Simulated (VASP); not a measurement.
# Gap, carriers and strain in TiGe

Wanted: where the band edges of TiGe lie, how heavy the carriers are and how strain moves the gap. The cell is generated by rule, not measured, and may not be a known phase.

Method: PBEsol; plane waves and PAW (Ti_sv, Ge_d), in the first sound run; inputs show where later runs differ, in VASP 6.6.1.

The structure was built from a prototype and need not be the compound's stable phase.

## Step 1: Set-up

It takes space group Fm-3m (No. 225, cubic). The conventional cell has a = 5.410 Å, b = 5.410 Å, c = 5.410 Å, α = 90.00°, β = 90.00°, γ = 90.00°. Ti has 6 Ge at 2.71 Å nearest. Nearest to Ge lie 6 Ti at 2.71 Å. Farther neighbours are not listed.

Structure file:

```cif
data_structure
_symmetry_space_group_name_H-M 'P 1'
_symmetry_Int_Tables_number 1
_cell_length_a 3.8254
_cell_length_b 3.8254
_cell_length_c 3.8254
_cell_angle_alpha 60.000
_cell_angle_beta 60.000
_cell_angle_gamma 60.000
_cell_volume 39.59
loop_
_atom_site_label
_atom_site_type_symbol
_atom_site_fract_x
_atom_site_fract_y
_atom_site_fract_z
_atom_site_occupancy
Ti1 Ti 0.00000 0.00000 0.00000 1
Ge2 Ge 0.50000 0.50000 0.50000 1
```

## Step 2: Relaxation of the atoms

The cell is kept as given; the atoms are relaxed first, so that no residual force shifts the band edges.

INCAR

```
SYSTEM = TiGe
PREC = Accurate
ENCUT = 410
EDIFF = 1E-06
NELM = 100
ISMEAR = 0
SIGMA = 0.02
LREAL = .FALSE.
ALGO = Normal
GGA = PS
NBANDS = 19
LASPH = .TRUE.
LORBIT = 11
LWAVE = .FALSE.
LCHARG = .FALSE.
KPAR = 4
IBRION = 2
NSW = 40
ISIF = 2
EDIFFG = -0.005
```

POSCAR

```
TiGe
1.0
    0.0000000000      2.7050000000      2.7050000000
    2.7050000000      0.0000000000      2.7050000000
    2.7050000000      2.7050000000      0.0000000000
Ti Ge
1 1
Direct
    0.0000000000      0.0000000000      0.0000000000
    0.5000000000      0.5000000000      0.5000000000
```

KPOINTS

```
Automatic mesh
0
Gamma
10 10 10
0 0 0
```

PAW data sets: Ti_sv and Ge_d (PBE family, release 64).

The run is started by

```
$ mpirun -np 4 vasp_std
```

Log:

```text
[banner, memory and clock lines left out]
running    4 mpi-ranks, on    1 nodes
 distrk:  each k-point on    1 cores,    4 groups
 distr:  one band on    1 cores,    1 groups

 POSCAR found type information on POSCAR TiGe
 POSCAR found :  2 types and       2 ions
|                                                                             |
|               ----> ADVICE to this user running VASP <----                  |
|                                                                             |
|     You enforced a specific xc type in the INCAR file but a different       |
|     [... a line on the potential file left out ...]
|     I HOPE YOU KNOW WHAT YOU ARE DOING!                                     |
|                                                                             |

 LDA part: xc-table for (Slater+PW92), standard interpolation
 POSCAR, INCAR and KPOINTS ok, starting setup
 FFT: planning ... GRIDC
 FFT: planning ... GRID_SOFT
 FFT: planning ... GRID
 WAVECAR not read
 entering main loop
       N       E                     dE             d eps       ncg     rms          rms(c)
DAV:   1     0.187550475513E+03    0.18755E+03   -0.12059E+04  1891   0.266E+03
DAV:   2     0.482661486705E+01   -0.18272E+03   -0.17926E+03  1795   0.496E+02
DAV:   3    -0.158892852900E+02   -0.20716E+02   -0.20364E+02  1990   0.135E+02
DAV:   4    -0.169611135482E+02   -0.10718E+01   -0.10671E+01  2603   0.293E+01
DAV:   5    -0.169834903455E+02   -0.22377E-01   -0.22371E-01  2131   0.337E+00    0.109E+01
DAV:   6    -0.145040180985E+02    0.24795E+01   -0.18490E+01  1963   0.344E+01    0.552E+00
DAV:   7    -0.140922398699E+02    0.41178E+00   -0.42815E+00  1967   0.193E+01    0.229E+00
DAV:   8    -0.140701572437E+02    0.22083E-01   -0.54004E-01  1951   0.686E+00    0.130E+00
DAV:   9    -0.140424566257E+02    0.27701E-01   -0.11846E-01  1967   0.318E+00    0.232E-01
DAV:  10    -0.140431644351E+02   -0.70781E-03   -0.56666E-03  2455   0.936E-01    0.101E-01
DAV:  11    -0.140431076605E+02    0.56775E-04   -0.16509E-04  2085   0.888E-02    0.445E-02
DAV:  12    -0.140431022857E+02    0.53748E-05   -0.39950E-05  2317   0.532E-02    0.425E-03
DAV:  13    -0.140431019184E+02    0.36727E-06   -0.11647E-06  1528   0.966E-03
   1 F= -.14043102E+02 E0= -.14042893E+02  d E =-.140431E+02
 curvature:   0.00 expect dE= 0.000E+00 dE for cont linesearch  0.000E+00
 trial: gam= 0.00000 g(F)=  0.779E-58 g(S)=  0.000E+00 ort = 0.000E+00 (trialstep = 0.100E+01)
 search vector abs. value=  0.100E-09
 reached required accuracy - stopping structural energy minimisation
```

Elapsed: 9.2 s, on 4 MPI ranks of AMD EPYC 7R43, shared host; peak memory 0.56 GiB; 35 s of CPU time.

The logs omit lines about the potential files and the build; timing stands in the text.

From OUTCAR (step 2):

```text
ion  position               nearest neighbor table
   1  0.000  0.000  0.000-   2 2.71   2 2.71   2 2.71   2 2.71   2 2.71   2 2.71
   2  0.500  0.500  0.500-   1 2.71   1 2.71   1 2.71   1 2.71   1 2.71   1 2.71

  LATTYP: Found a face centered cubic cell.
 ALAT       =     5.4100000000

 Subroutine GETGRP returns: Found 48 space group operations
 (whereof 48 operations were pure point group operations)

The static configuration has the point symmetry O_h .

 Found     47 irreducible k-points:

   k-points           NKPTS =     47   k-points in BZ     NKDIM =     47   number of bands    NBANDS=     19

   dimension x,y,z NGX =    28 NGY =   28 NGZ =   28
   dimension x,y,z NGXF=    56 NGYF=   56 NGZF=   56

   ENCUT  =  410.0 eV  30.13 Ry    5.49 a.u.   6.32  6.32  6.32*2*pi/ulx,y,z

   NELECT =      26.0000    total number of electrons

 k-points in reciprocal lattice and weights: Automatic mesh
   0.00000000  0.00000000  0.00000000       0.001
   0.10000000  0.00000000  0.00000000       0.008
   0.20000000  0.00000000  0.00000000       0.008
   0.30000000  0.00000000  0.00000000       0.008
   0.40000000  0.00000000  0.00000000       0.008
   0.50000000  0.00000000  0.00000000       0.004
   0.10000000  0.10000000  0.00000000       0.006
   0.20000000  0.10000000  0.00000000       0.024
   0.30000000  0.10000000  0.00000000       0.024
[...]
-0.30000000  0.40000000  0.20000000       0.024
  -0.30000000  0.50000000  0.20000000       0.012

 average (electrostatic) potential at core
       1 -74.9687       2 -71.8849

 E-fermi :   6.2534

 k-point     1 :       0.0000    0.0000    0.0000
  band No.  band energies     occupation
    ...
      6     -17.5207      2.00000
      7     -17.4913      2.00000
      8     -17.4913      2.00000
      9     -17.4913      2.00000
     10      -3.9072      2.00000
     11       6.3575      0.00000
     12       6.3575      0.00000
     13       6.3575      0.00000
     14       6.6929      0.00000
     15       6.6929      0.00000
    ...

 k-point     2 :       0.1000    0.0000    0.0000
  band No.  band energies     occupation
    ...
      9     -17.4906      2.00000
     10      -3.7652      2.00000
     11       6.0425      2.00000
     12       6.2444      1.47661
     13       6.2444      1.47648
     14       6.5487      0.00000
     15       6.5487      0.00000
     16       8.5291      0.00000
     17       9.4684      0.00000
     18       9.4684      0.00000
    ...

 k-point     3 :       0.2000    0.0000    0.0000
  band No.  band energies     occupation
    ...
      9     -17.4888      2.00000
     10      -3.3511      2.00000
     11       5.0104      2.00000
     12       5.6782      2.00000
     13       5.6782      2.00000
     14       6.7262      0.00000
     15       6.7262      0.00000
     16       7.9751      0.00000
     17      10.3246      0.00000
     18      10.3246      0.00000
    ...

  Total       -3.5153675     -3.5153675     -3.5153675      0.0000000     -0.0000000      0.0000000
  in kB     -142.2818525   -142.2818525   -142.2818525      0.0000000     -0.0000000      0.0000000
  external PRESSURE =    -142.2818525 kB  Pullay stress =       0.0000000 kB

  energy-cutoff  :      410.00
  volume of cell :       39.59
      direct lattice vectors                 reciprocal lattice vectors
     0.000000000  2.705000000  2.705000000    -0.184842884  0.184842884  0.184842884
     2.705000000  0.000000000  2.705000000     0.184842884 -0.184842884  0.184842884
     2.705000000  2.705000000  0.000000000     0.184842884  0.184842884 -0.184842884

 POSITION                                       TOTAL-FORCE (eV/Angst)
 -----------------------------------------------------------------------------------
      0.00000      0.00000      0.00000         0.000000     -0.000000     -0.000000
      2.70500      2.70500      2.70500        -0.000000      0.000000      0.000000
 -----------------------------------------------------------------------------------
    total drift:                                0.000000      0.000000      0.000000

  FREE ENERGIE OF THE ION-ELECTRON SYSTEM (eV)
  ---------------------------------------------------
  free  energy   TOTEN  =       -14.0431019184 eV

  energy  without entropy=      -14.0426847046  energy(sigma->0) =      -14.04289331

 reached required accuracy - stopping structural energy minimisation

 total charge
# of ion       s       p       d       tot
------------------------------------------
    1        2.147   6.079   1.878  10.103
    2        1.151   1.263   9.992  12.406
--------------------------------------------------
tot          3.298   7.342  11.869  22.509

[... 3 further parts left out ...]
```

The PAW data sets were made with PBE, which is usual practice but a small mismatch for other functionals. The run keeps the 48 symmetry operations of its start, so it cannot find a distortion of lower symmetry.

The forces vanish from the start, and no atom moves.

Numbers from this step:

| Quantity | Value |
| --- | --- |
| SCF cycles | 13 |
| electrons | 26 |
| bands | 19 |
| irreducible k-points | 47 |
| symmetry operations | 48 |
| free energy (TOTEN) | -14.04 eV |
| energy at zero smearing | -14.04 eV |
| Fermi energy | 6.253 eV |
| pressure | -14.23 GPa |
| metallic | yes |

## Step 3: Bands on a dense mesh

A dense even mesh and a path are solved together, since either alone can miss a band edge.

Edit INCAR of step 2 so:

```diff
@@ -10,3 +10,3 @@
 GGA = PS
-NBANDS = 19
+NBANDS = 25
 LASPH = .TRUE.
@@ -16,5 +16,2 @@
 KPAR = 4
-IBRION = 2
-NSW = 40
 ISIF = 2
-EDIFFG = -0.005
```

POSCAR is that of step 2.

KPOINTS

```
Automatic mesh
0
Gamma
12 12 12
0 0 0
```

KPOINTS_OPT

```
Line mode
24
Line-mode
Reciprocal
  0.00000000   0.00000000   0.00000000 GAMMA
  0.50000000   0.00000000   0.50000000 X

  0.50000000   0.00000000   0.50000000 X
  0.50000000   0.25000000   0.75000000 W

  0.50000000   0.25000000   0.75000000 W
  0.37500000   0.37500000   0.75000000 K

  0.37500000   0.37500000   0.75000000 K
  0.00000000   0.00000000   0.00000000 GAMMA

  0.00000000   0.00000000   0.00000000 GAMMA
  0.50000000   0.50000000   0.50000000 L

  0.50000000   0.50000000   0.50000000 L
  0.62500000   0.25000000   0.62500000 U

  0.62500000   0.25000000   0.62500000 U
  0.50000000   0.25000000   0.75000000 W

  0.50000000   0.25000000   0.75000000 W
  0.50000000   0.50000000   0.50000000 L

  0.50000000   0.50000000   0.50000000 L
  0.37500000   0.37500000   0.75000000 K

  0.62500000   0.25000000   0.62500000 U
  0.50000000   0.00000000   0.50000000 X
```

The run is started by

```
$ mpirun -np 4 vasp_std
```

Log:

```text
[banner, memory and clock lines left out]
running    4 mpi-ranks, on    1 nodes
 distrk:  each k-point on    1 cores,    4 groups
 distr:  one band on    1 cores,    1 groups

 POSCAR found type information on POSCAR TiGe
 POSCAR found :  2 types and       2 ions
 [... a notice as in an earlier step ...]

 LDA part: xc-table for (Slater+PW92), standard interpolation
 POSCAR, INCAR and KPOINTS ok, starting setup
 FFT: planning ... GRIDC
 FFT: planning ... GRID_SOFT
 FFT: planning ... GRID
 WAVECAR not read
 entering main loop
       N       E                     dE             d eps       ncg     rms          rms(c)
DAV:   1     0.197622643120E+03    0.19762E+03   -0.10828E+04  4347   0.201E+03
DAV:   2     0.671605108476E+01   -0.19091E+03   -0.18221E+03  3640   0.443E+02
DAV:   3    -0.161356599694E+02   -0.22852E+02   -0.22595E+02  4084   0.110E+02
DAV:   4    -0.169623244113E+02   -0.82666E+00   -0.82460E+00  4468   0.213E+01
DAV:   5    -0.169810430374E+02   -0.18719E-01   -0.18715E-01  4330   0.307E+00    0.109E+01
DAV:   6    -0.145487038969E+02    0.24323E+01   -0.97409E+00  3934   0.261E+01    0.542E+00
DAV:   7    -0.140987985109E+02    0.44991E+00   -0.26844E+00  3972   0.138E+01    0.218E+00
DAV:   8    -0.141094366205E+02   -0.10638E-01   -0.51675E-01  4372   0.559E+00    0.191E+00
DAV:   9    -0.140448637874E+02    0.64573E-01   -0.22078E-01  3885   0.354E+00    0.295E-01
DAV:  10    -0.140444574218E+02    0.40637E-03   -0.88052E-03  4301   0.881E-01    0.105E-01
DAV:  11    -0.140443735528E+02    0.83869E-04   -0.44423E-04  4326   0.152E-01    0.540E-02
DAV:  12    -0.140443589311E+02    0.14622E-04   -0.59404E-05  4803   0.521E-02    0.141E-02
DAV:  13    -0.140443566504E+02    0.22808E-05   -0.33114E-06  4267   0.155E-02    0.564E-03
DAV:  14    -0.140443571685E+02   -0.51816E-06   -0.77803E-07  2713   0.803E-03
   1 F= -.14044357E+02 E0= -.14044191E+02  d E =-.332794E-03
 Start KPOINTS_OPT (optional k-point list driver)
k-point batch [1-72\240]
       N       E                     dE             ncg
DAV:   1    -0.150090550757E+05   -0.69445E+05     4329
DAV:   2    -0.284280002421E+05   -0.13419E+05     3632
DAV:   3    -0.299525532790E+05   -0.15246E+04     4238
DAV:   4    -0.300015604285E+05   -0.49007E+02     4246
DAV:   5    -0.300028326453E+05   -0.12722E+01     4316
DAV:   6    -0.300028696785E+05   -0.37033E-01     4201
DAV:   7    -0.300028712758E+05   -0.15973E-02     4465
DAV:   8    -0.300028713345E+05   -0.58613E-04     3770
DAV:   9    -0.300028713379E+05   -0.34611E-05     2704
DAV:  10    -0.300028713381E+05   -0.19572E-06     2044
[...]
k-point batch [217-240\240]
       N       E                     dE             ncg
DAV:   1     0.347956473321E+05   -0.26304E+05     1501
DAV:   2     0.304701311906E+05   -0.43255E+04     1208
DAV:   3     0.299830162613E+05   -0.48711E+03     1473
DAV:   4     0.299681092653E+05   -0.14907E+02     1339
DAV:   5     0.299677218357E+05   -0.38743E+00     1471
DAV:   6     0.299677108128E+05   -0.11023E-01     1331
DAV:   7     0.299677102569E+05   -0.55587E-03     1511
DAV:   8     0.299677102327E+05   -0.24226E-04     1248
DAV:   9     0.299677102312E+05   -0.14717E-05      878
DAV:  10     0.299677102311E+05   -0.82517E-07      693
```

The job ended after 44 s (4 MPI ranks; peak memory 0.75 GiB).

Parts of OUTCAR (step 3):

```text
The static configuration has the point symmetry O_h .

 Found     72 irreducible k-points:

   k-points           NKPTS =     72   k-points in BZ     NKDIM =     72   number of bands    NBANDS=     25

   NELECT =      26.0000    total number of electrons

 E-fermi :   6.2797

 k-point     1 :       0.0000    0.0000    0.0000
  band No.  band energies     occupation
    ...
      6     -17.5191      2.00000
      7     -17.4897      2.00000
      8     -17.4897      2.00000
      9     -17.4897      2.00000
     10      -3.9068      2.00000
     11       6.3565      0.00000
     12       6.3565      0.00000
     13       6.3565      0.00000
     14       6.6917      0.00000
     15       6.6917      0.00000
    ...

 k-point     2 :       0.0833    0.0000    0.0000
  band No.  band energies     occupation
    ...
      7     -17.4895      2.00000
      8     -17.4893      2.00000
      9     -17.4893      2.00000
     10      -3.8080      2.00000
     11       6.1422      2.00000
     12       6.3032      0.09658
     13       6.3032      0.09655
     14       6.5544      0.00000
     15       6.5544      0.00000
     16       8.6537      0.00000
    ...

  Total       -3.5207454     -3.5207454     -3.5207454     -0.0000000     -0.0000000      0.0000000
  in kB     -142.4995182   -142.4995182   -142.4995182     -0.0000000     -0.0000000      0.0000000
  external PRESSURE =    -142.4995182 kB  Pullay stress =       0.0000000 kB

  FREE ENERGIE OF THE ION-ELECTRON SYSTEM (eV)
  ---------------------------------------------------
  free  energy   TOTEN  =       -14.0443571685 eV

  energy  without entropy=      -14.0440243745  energy(sigma->0) =      -14.04419077

 total charge
# of ion       s       p       d       tot
------------------------------------------
    1        2.147   6.079   1.877  10.103
    2        1.151   1.264   9.991  12.406
--------------------------------------------------
tot          3.298   7.342  11.869  22.509

[... 7 parts as in an earlier step ...]

[... 6 further parts left out ...]
```

Numbers from this step:

```
SCF cycles           : 14
bands                : 25
irreducible k-points : 72
Fermi energy         : 6.280 eV
pressure             : -14.25 GPa
```

Electronic bands along the path, in eV, zero at the Fermi level; # counts the bands kept:

| point | #1 | #2 | #3 | #4 | #5 | #6 | #7 | #8 |
| --- | --- | --- | --- | --- | --- | --- | --- | --- |
| Γ | -10.19 | 0.08 | 0.08 | 0.08 | 0.41 | 0.41 | 2.76 | 2.76 |
| 0.48 of the way | -9.21 | -2.11 | -0.52 | -0.20 | -0.20 | 0.63 | 2.63 | 2.63 |
| X | -7.87 | -3.29 | -1.10 | 0.12 | 0.12 | 0.89 | 1.43 | 1.43 |
| 0.48 of the way | -7.75 | -3.14 | -1.76 | -1.13 | 0.76 | 1.43 | 1.46 | 1.52 |
| W | -7.59 | -2.62 | -2.62 | -1.94 | 1.37 | 1.37 | 1.43 | 1.75 |
| 0.48 of the way | -7.63 | -2.87 | -2.64 | -1.48 | 0.93 | 1.30 | 1.62 | 2.04 |
| K | -7.66 | -2.96 | -2.75 | -1.01 | 0.54 | 1.26 | 1.70 | 2.16 |
| 0.48 of the way | -8.87 | -2.47 | -1.49 | -1.21 | 0.56 | 1.02 | 2.06 | 2.67 |
| Γ | -10.19 | 0.08 | 0.08 | 0.08 | 0.41 | 0.41 | 2.76 | 2.76 |
| 0.52 of the way | -9.26 | -2.12 | -0.94 | -0.94 | 0.62 | 0.62 | 1.58 | 4.59 |
| L | -7.86 | -4.58 | -1.59 | -1.59 | 1.14 | 1.14 | 1.69 | 4.98 |
| 0.52 of the way | -7.75 | -4.03 | -2.07 | -1.41 | 1.01 | 1.15 | 1.57 | 3.36 |
| U | -7.66 | -2.96 | -2.75 | -1.01 | 0.54 | 1.26 | 1.70 | 2.16 |
| 0.52 of the way | -7.63 | -2.87 | -2.64 | -1.48 | 0.93 | 1.30 | 1.62 | 2.04 |
| W | -7.59 | -2.62 | -2.62 | -1.94 | 1.37 | 1.37 | 1.43 | 1.75 |
| 0.48 of the way | -7.72 | -3.86 | -2.14 | -1.45 | 1.08 | 1.11 | 1.54 | 3.28 |
| L | -7.86 | -4.58 | -1.59 | -1.59 | 1.14 | 1.14 | 1.69 | 4.98 |
| 0.48 of the way | -7.77 | -4.12 | -2.00 | -1.44 | 1.03 | 1.14 | 1.58 | 3.54 |
| K | -7.66 | -2.96 | -2.75 | -1.01 | 0.54 | 1.26 | 1.70 | 2.16 |
| jump to U | -7.66 | -2.96 | -2.75 | -1.01 | 0.54 | 1.26 | 1.70 | 2.16 |
| 0.48 of the way | -7.79 | -3.20 | -1.71 | -0.46 | 0.18 | 1.39 | 1.51 | 1.70 |
| X | -7.87 | -3.29 | -1.10 | 0.12 | 0.12 | 0.89 | 1.43 | 1.43 |

Of the projections kept (Ti, Ge), the largest for each band there; the rest of the weight can lie on other orbitals:

| point | #1 | #2 | #3 | #4 | #5 | #6 | #7 | #8 |
| --- | --- | --- | --- | --- | --- | --- | --- | --- |
| Γ | Ge 0.86 | Ti 0.97 | Ti 0.97 | Ti 0.97 | Ti 0.95 | Ti 0.95 | Ge 0.92 | Ge 0.92 |
| X | Ge 0.85 | Ge 0.75 | Ti 0.93 | Ge 0.82 | Ge 0.82 | Ti 0.96 | Ti 1.00 | Ti 1.00 |
| W | Ge 0.88 | Ge 0.57 | Ge 0.57 | Ti 0.54 | Ti 0.89 | Ti 0.89 | Ti 1.00 | Ti 0.91 |
| K | Ge 0.88 | Ge 0.65 | Ti 0.50 | Ti 0.62 | Ti 0.86 | Ti 1.00 | Ti 0.96 | Ti 0.91 |
| Γ | Ge 0.86 | Ti 0.97 | Ti 0.97 | Ti 0.97 | Ti 0.95 | Ti 0.95 | Ge 0.92 | Ge 0.92 |
| L | Ge 0.93 | Ge 0.55 | Ti 0.70 | Ti 0.70 | Ti 1.00 | Ti 1.00 | Ti 0.96 | Ge 0.79 |

The electronic bands as a text plot (rows in eV, shown from -8.0 to 4.5 only):

```
    4.2 |        *             *     *     *          *   **
    3.7 |                 *     *   *       **       *      *
    3.2 |  *****         *       * *          *            * *
    2.6 |*****  *      **   ********         * **  **       * *
    2.1 |     ** ****************   *         ******         ****
    1.6 |       **********           ****************************
    1.1 |       *** ***********         ********** ************ *
    0.6 |*******   *    **  *******  ***      ***           ***
    0.0 |**********            ******                          **
   -0.5 |   **                 **   **                         *
   -1.0 |  *  ******    **   ***     ***      **            *** *
   -1.5 |   *      **  *  ****          ******  ** *********   *
   -2.0 |           ***    ** *       *     *     *  **   **
   -2.5 |    *       **** *  *               ********       ***
   -3.1 |     *******  ***  *          *      ***  *         ****
   -3.6 |                 **                 *      *       *
   -4.1 |                               *   *        **   **
   -4.6 |                                ***           ***
   -5.1 |
   -5.7 |
   -6.2 |
   -6.7 |
   -7.2 |
   -7.7 |       ************             ************************
         Γ       X    W  K        Γ      L     U  W     L   K|U X
```

At -14.2 GPa the cell is away from the equilibrium volume of this level: left free, it would shrink.

(Continued in part 2 of 3.)

[Lines on the potential files, build, host, timing and source positions are cut from VASP's logs without a mark.]

[Logs are printed without paths, hosts, clocks, repeated set-up lines and the standing remarks that a program may print on its own settings, such as how far it seeks lower states.]

[Hosts, paths, dates, database ids (printed as entryN), source tags and the programs' standing remarks are cut or masked in the printed files.]

[In band tables of VASP the shares of atoms and orbitals are scaled to a sum of 1 inside the atoms' spheres.]
